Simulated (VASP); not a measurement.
Consider the following.

```xyz
1
Lattice="0.0000 2.0706 2.0706 2.0706 0.0000 2.0706 2.0706 2.0706 0.0000" Properties=species:S:1:pos:R:3 pbc="T T T"
Ag     0.0000     0.0000     0.0000
```

These are PBE GGA, VASP's PBE PAW potentials (set 64) (plane waves; VASP 6.6.1) values and carry that method's errors. Run with 480 eV cut-off, 14×14×14 Γ-centred mesh, first-order Methfessel-Paxton smearing of 0.10 eV, potentials Ag.

Each relaxation starts from this cell, which is already under a pressure of 0.41 GPa at these settings, so the volume changes are not counted from zero pressure. Other phases were not tried.

### Question
The cell is relaxed at 2 GPa. What happens?

### Answer
The volume per atom goes from 17.75 to 17.46 Å³ (-1.7 %), and the conventional four-atom cell becomes a = b = c = 4.118 Å, α = β = γ = 90.00°, space group Fm-3m.

### Question
The cell is relaxed at 15 GPa. What happens?

### Answer
The volume per atom goes from 17.75 to 15.84 Å³ (-10.8 %), and the conventional four-atom cell becomes a = b = c = 3.9868 Å, α = β = γ = 90.00°, space group Fm-3m.

Failed runs are left out, and for metals the shear rows, which the mesh's noise covers.

The material is elemental Ag in the fcc structure.
